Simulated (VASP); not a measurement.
# LiSi (P-6m2) in VASP: notebook

Runs on LiSi. Level: PBE. Tasks: relaxation of cell and atoms, single point.

Everything below comes from runs of VASP 6.6.1. Logs are shortened: lines on timing, memory, paths and dates and some standing lists are left out, and cuts for length are marked.

## Step 1: The cell of the first run

The structure is hexagonal, space group P-6m2 (No. 187). Conventional cell: a = 3.043 Å, b = 3.043 Å, c = 4.969 Å, α = 90.00°, β = 90.00°, γ = 120.00°. Li (site symmetry -6m2) has 6 Li at 3.04 Å and 6 Si at 3.04 Å within 4.0 Å. Si (site symmetry -6m2) has 6 Si at 3.04 Å and 6 Li at 3.04 Å within 4.0 Å.

## Step 2: Relaxation of cell and atoms, PBE

Contents of INCAR:

```
ALGO     = Normal         # electronic algorithm
EDIFF    = 1E-7           # SCF threshold, eV
EDIFFG   = -0.04          # ionic threshold
ENCUT    = 750            # plane-wave cutoff, eV
GGA      = PE             # functional
GGA_COMPAT= False        
IBRION   = 2              # ionic algorithm
ISIF     = 3              # what is computed and relaxed
ISMEAR   = 0              # smearing method
LASPH    = True           # aspherical terms in the spheres
LCHARG   = False          # write CHGCAR
LREAL    = False          # projectors in reciprocal space
LWAVE    = False          # write WAVECAR
NELM     = 120            # most SCF steps
NELMIN   = 4            
NSW      = 90             # ionic steps
PREC     = Accurate       # precision mode
SIGMA    = 0.1            # smearing width, eV
```

Contents of KPOINTS:

```
k-points
0
Gamma
  6 6 4
```

Contents of POSCAR:

```
LiSi
1.0
    3.0428437800      0.0000000000      0.0000000000
   -1.5214218900      2.6351800200      0.0000000000
    0.0000000000      0.0000000000      4.9689639000
Li Si
1 1
Direct
    0.6666666700      0.3333333300      0.5000000000
    0.3333333300      0.6666666700      0.0000000000
```

Potentials or basis: VASP PAW PBE potentials, release 64 (Li_sv, Si).

Run with:

```bash
$ cat potpaw_PBE.64/Li_sv/POTCAR potpaw_PBE.64/Si/POTCAR > POTCAR
$ mpirun -np 1 vasp_std > vasp.out
```

OUTCAR:

```text
EDIFF = 1E-7
   EDIFFG = -0.04
   ENCUT = 750
   GGA = PE
   IBRION = 2
   ISIF = 3
   ISMEAR = 0
   LASPH = True
   LREAL = False
   NELM = 120
   NELMIN = 4
   NSW = 90
   PREC = Accurate

 ion  position               nearest neighbor table
   1  0.667  0.333  0.500-
   2  0.333  0.667  0.000-

  LATTYP: Found a hexagonal cell.
 ALAT       =     3.0428437800
 C/A-ratio  =     1.6330000024

  Lattice vectors:

 A1 = (   3.0428437800,   0.0000000000,   0.0000000000)
 A2 = (  -1.5214218900,   2.6351800200,   0.0000000000)
 A3 = (   0.0000000000,   0.0000000000,   4.9689639000)

Analysis of symmetry for initial positions (statically):
=====================================================================
 Subroutine PRICEL returns:
 Original cell was already a primitive cell.

 Routine SETGRP: Setting up the symmetry group for a
 hexagonal supercell.

 Subroutine GETGRP returns: Found 12 space group operations
 (whereof 12 operations were pure point group operations)
 out of a pool of 24 trial point group operations.

The static configuration has the point symmetry D_3h.

Analysis of symmetry for dynamics (positions and initial velocities):
=====================================================================
 Subroutine PRICEL returns:
 Original cell was already a primitive cell.

 Routine SETGRP: Setting up the symmetry group for a
 hexagonal supercell.

 Subroutine GETGRP returns: Found 12 space group operations
 (whereof 12 operations were pure point group operations)
 out of a pool of 24 trial point group operations.

The dynamic configuration has the point symmetry D_3h.

 Subroutine INISYM returns: Found 12 space group operations
 (whereof 12 operations are pure point group operations),
 and found     1 'primitive' translations

----------------------------------------------------------------------------------------

                                     Primitive cell

  volume of cell :      39.8433

  direct lattice vectors                    reciprocal lattice vectors
     3.042843780  0.000000000  0.000000000     0.328639941  0.189740358  0.000000000
    -1.521421890  2.635180020  0.000000000     0.000000000  0.379480716  0.000000000
     0.000000000  0.000000000  4.968963900     0.000000000  0.000000000  0.201249198

  length of vectors
     3.042843780  3.042843786  4.968963900     0.379480716  0.379480716  0.201249198

  position of ions in fractional coordinates (direct lattice)
     0.666666670  0.333333330  0.500000000
     0.333333330  0.666666670  0.000000000

  ion indices of the primitive-cell ions
   primitive index   ion index
                 1           1
                 2           2

----------------------------------------------------------------------------------------

 KPOINTS: k-points

Automatic generation of k-mesh.
 Grid dimensions read from file:
 generate k-points for:    6    6    4

 Generating k-lattice:

  Cartesian coordinates                     Fractional coordinates (reciprocal lattice)
     0.054773323  0.031623393  0.000000000     0.166666667  0.000000000  0.000000000
     0.000000000  0.063246786  0.000000000     0.000000000  0.166666667  0.000000000
     0.000000000  0.000000000  0.050312300     0.000000000  0.000000000  0.250000000

  Length of vectors
     0.063246786  0.063246786  0.050312300

  Shift w.r.t. Gamma in fractional coordinates (k-lattice)
     0.000000000  0.000000000  0.000000000

 Subroutine IBZKPT returns following result:
 ===========================================

 Found     21 irreducible k-points:

 Following reciprocal coordinates:
            Coordinates               Weight
  0.000000  0.000000  0.000000      1.000000
  0.166667  0.000000  0.000000      6.000000
  0.333333  0.000000  0.000000      6.000000
  0.500000  0.000000  0.000000      3.000000
  0.166667  0.166667  0.000000      6.000000
  0.333333  0.166667  0.000000     12.000000
[... 13 lines left out ...]
  0.333333  0.166667  0.500000     12.000000
  0.333333  0.333333  0.500000      2.000000
   k-points           NKPTS =     21   k-points in BZ     NKDIM =     21   number of bands    NBANDS=      7
   number of dos      NEDOS =    301   number of ions     NIONS =      2
   total plane-waves  NPLWV =  37632
   dimension x,y,z NGX =    28 NGY =   28 NGZ =   48
   dimension x,y,z NGXF=    56 NGYF=   56 NGZF=   96
   ions per type =               1   1
   NGX,Y,Z   is equivalent  to a cutoff of  15.30, 15.30, 16.06 a.u.
   NGXF,Y,Z  is equivalent  to a cutoff of  30.60, 30.60, 32.12 a.u.
 SYSTEM =  unknown system
   PREC   = accura    normal or accurate (medium, high low for compatibility)
   ISTART =      0    job   : 0-new  1-cont  2-samecut
   ICHARG =      2    charge: 1-file 2-atom 10-const
   ISPIN  =      1    spin polarized calculation?
   LNONCOLLINEAR =      F non collinear calculations
   LSORBIT =      F    spin-orbit coupling
   LASPH  =      T    aspherical Exc in radial PAW
   ENCUT  =  750.0 eV  55.12 Ry    7.42 a.u.   6.79  6.79 11.10*2*pi/ulx,y,z
   NELM   =    120;   NELMIN=  4; NELMDL= -5     # of ELM steps
   EDIFF  = 0.1E-06   stopping-criterion for ELM
   LREAL  =      F    real-space projection
   EDIFFG = -.4E-01   stopping-criterion for IOM
   NSW    =     90    number of steps for IOM
   IBRION =      2    ionic relax: 0-MD 1-quasi-New 2-CG
   NFREE  =      1    steps in history (QN), initial steepest desc. (CG)
   ISIF   =      3    stress and relaxation
   ISYM   =      2    0-nonsym 1-usesym 2-fastsym
   POTIM  = 0.5000    time-step for ionic-motion
   TEBEG  =    0.0;   TEEND  =   0.0 temperature during run
   PSTRESS=    0.0 pullay stress
   NELECT =       7.0000    total number of electrons
   NUPDOWN=      -1.0000    fix difference up-down
   EMIN   =  10.00;   EMAX   =-10.00  energy-range for DOS
   EFERMI =   0.00;   METHOD = LEGACY
   ISMEAR =     0;   SIGMA  =   0.10  broadening in eV -4-tet -1-fermi 0-gaus
   EFERMI_NEDOS =   21; number of points for ismear=-14 and -15
   IALGO  =     38    algorithm
   IMIX   =      4    mixing-type and parameters
     AMIX     =   0.40;   BMIX     =  1.00
     AMIX_MAG =   1.60;   BMIX_MAG =  1.00
  volume/ion in A,a.u.               =      19.92       134.44
  Fermi-wavevector in a.u.,A,eV,Ry     =   0.916901  1.732691 11.438509  0.840707
  Thomas-Fermi vector in A             =   2.041809
   LORBIT       =      0    0 simple, 1 ext, 2 COOP (PROOUT), +10 PAW based schemes
   GGA     = PE    functional components
   LHFCALC =     F    Hartree Fock is set to
   AEXX    =    0.0000 exact exchange contribution
   IVDW    =     0    specifies the selected vdW correction
   LEPSILON=     F    determine dielectric tensor
   LRPA    =     F    only Hartree local field effects (RPA)
 conjugate gradient relaxation of ions
 non-spin polarized calculation
 Gauss-broadening in eV      SIGMA  =   0.10
  energy-cutoff  :      750.00
  volume of cell :       39.84
 maximum number of plane-waves:      1872
 NGX is ok and might be reduce to    28
   NGX = 13   NGY = 13   NGZ = 23

--------------------------------------- Ionic step        1  -------------------------------------------

 number of electron       6.9999998 magnetization

 Free energy of the ion-electron system (eV)
  ---------------------------------------------------
  ext. energy  EPLUGINS =         0.00000000
  ---------------------------------------------------
  free energy    TOTEN  =        -7.01093390 eV

  energy without entropy =       -7.00861566  energy(sigma->0) =       -7.00977478

 E-fermi :   3.1454     XC(G=0):  -8.5101

 val. band max:        2.9811674327   @ k =   0.3333   0.1667   0.2500
 cond. band min:       3.2031640959   @ k =   0.5000   0.0000   0.2500
 fundamental gap:      0.2219966632
 Fermi energy:         3.1454092404

 k-point     1 :       0.0000    0.0000    0.0000
  band No.  band energies     occupation
      1     -43.2263      2.00000
      2      -6.3832      2.00000
      3       0.5623      2.00000
      4       3.5374      0.00000
      5      10.4836      0.00000
      6      10.4836      0.00000
      7      14.2141      0.00000

 k-point     2 :       0.1667    0.0000    0.0000
  band No.  band energies     occupation
      1     -43.2232      2.00000
      2      -5.8276      2.00000
      3       1.1056      2.00000
      4       3.8981      0.00000
      5       7.1756      0.00000
      6       9.2170      0.00000
      7      12.6675      0.00000
[... 354 lines left out ...]
 POSITION                                       TOTAL-FORCE (eV/Angst)
 -----------------------------------------------------------------------------------
      1.38203      0.79791      2.15912         0.000000     -0.000000      0.000000
     -0.00000      1.59583      0.00000        -0.000000      0.000000      0.000000
 -----------------------------------------------------------------------------------
    total drift:                               -0.000005      0.000003      0.000000

  FREE ENERGIE OF THE ION-ELECTRON SYSTEM (eV)
  ---------------------------------------------------
  free  energy   TOTEN  =        -7.4592903324 eV

  energy  without entropy=       -7.4544285748  energy(sigma->0) =       -7.45685945

--------------------------------------- Ionic step        6  -------------------------------------------

 number of electron       7.0000000 magnetization

 Free energy of the ion-electron system (eV)
  ---------------------------------------------------
  ext. energy  EPLUGINS =         0.00000000
  ---------------------------------------------------
  free energy    TOTEN  =        -7.46015894 eV

  energy without entropy =       -7.45516108  energy(sigma->0) =       -7.45766001

 E-fermi :   5.5287     XC(G=0):  -9.6823

 val. band max:        5.4858902522   @ k =   0.3333   0.0000   0.5000
 cond. band min:       5.5395445906   @ k =   0.5000   0.0000   0.2500
 fundamental gap:      0.0536543384
 Fermi energy:         5.5287172889

 k-point     1 :       0.0000    0.0000    0.0000
  band No.  band energies     occupation
      1     -40.1153      2.00000
      2      -5.6390      2.00000
      3       2.1788      2.00000
      4       6.6046      0.00000
      5      15.6899      0.00000
      6      15.6899      0.00000
      7      17.8920      0.00000

 k-point     2 :       0.1667    0.0000    0.0000
  band No.  band energies     occupation
      1     -40.1052      2.00000
      2      -4.9545      2.00000
      3       2.8536      2.00000
      4       6.8844      0.00000
      5      11.1048      0.00000
      6      13.5151      0.00000
      7      16.5738      0.00000
[... 210 lines left out ...]
 POSITION                                       TOTAL-FORCE (eV/Angst)
 -----------------------------------------------------------------------------------
      1.37738      0.79523      2.16822         0.000000      0.000000      0.000000
     -0.00000      1.59046     -0.00000        -0.000000     -0.000000      0.000000
 -----------------------------------------------------------------------------------
    total drift:                               -0.000005      0.000003      0.000000

  FREE ENERGIE OF THE ION-ELECTRON SYSTEM (eV)
  ---------------------------------------------------
  free  energy   TOTEN  =        -7.4601589373 eV

  energy  without entropy=       -7.4551610765  energy(sigma->0) =       -7.45766001

 reached required accuracy - stopping structural energy minimisation
```

It took 31 s on 1 thread of AMD EPYC 7R13 (Zen 3), shared host; peak memory 0.16 GiB.

Results:

| Quantity | Value |
| --- | --- |
| Free energy | -7.4602 eV |
| Relaxed volume | 14.25 Å³/atom |
| Relaxed cell | a = 2.755 Å, b = 2.755 Å, c = 4.336 Å, α = 90.00°, β = 90.00°, γ = 120.00° |
| Space group after relaxing (to 0.05 Å) | P-6m2 (No. 187) |
| Energy gained by relaxing | 224.6 meV/atom |
| Ionic steps | 6 |
| Pressure after relaxing | -0.1 GPa |

Step by step:
```tsv
step	energy change (eV)	largest force (eV/Å)	pressure (GPa)	volume (Å³)
1	0.0000	0.0000	-9.46	39.84
2	-0.3371	0.0000	-6.29	33.43
3	-0.4425	0.0000	-1.85	29.57
4	-0.4481	0.0000	0.21	28.37
5	-0.4484	0.0000	-0.18	28.57
6	-0.4492	0.0000	-0.07	28.50
```

Final structure:
```
CELL_PARAMETERS angstrom
2.75476 0.00000 0.00000
-1.37738 2.38569 0.00000
0.00000 0.00000 4.33645
ATOMIC_POSITIONS crystal
Li 0.66667 0.33333 0.50000
Si 0.33333 0.66667 0.00000
```

Levels at points of the mesh, in eV from the Fermi level:
| k point | band 1 | band 2 | band 3 | band 4 | band 5 | band 6 |
| --- | --- | --- | --- | --- | --- | --- |
| (0.00, 0.00, 0.00) | -45.64 | -11.17 | -3.35 | 1.08 | 10.16 | 10.16 |
| (0.50, 0.00, 0.00) | -45.60 | -5.52 | -4.63 | 1.76 | 3.94 | 3.98 |
| (0.00, 0.00, 0.50) | -45.64 | -11.01 | -4.89 | 6.50 | 8.21 | 10.44 |
| (0.50, 0.00, 0.50) | -45.60 | -4.99 | -4.50 | -1.17 | 2.51 | 6.01 |

Caveat: the k points lie up to 0.44 Å⁻¹ apart in the final cell; the volume moved by over 15 % at a fixed basis, so the end points are rough.

(Continued in part 2 of 2.)
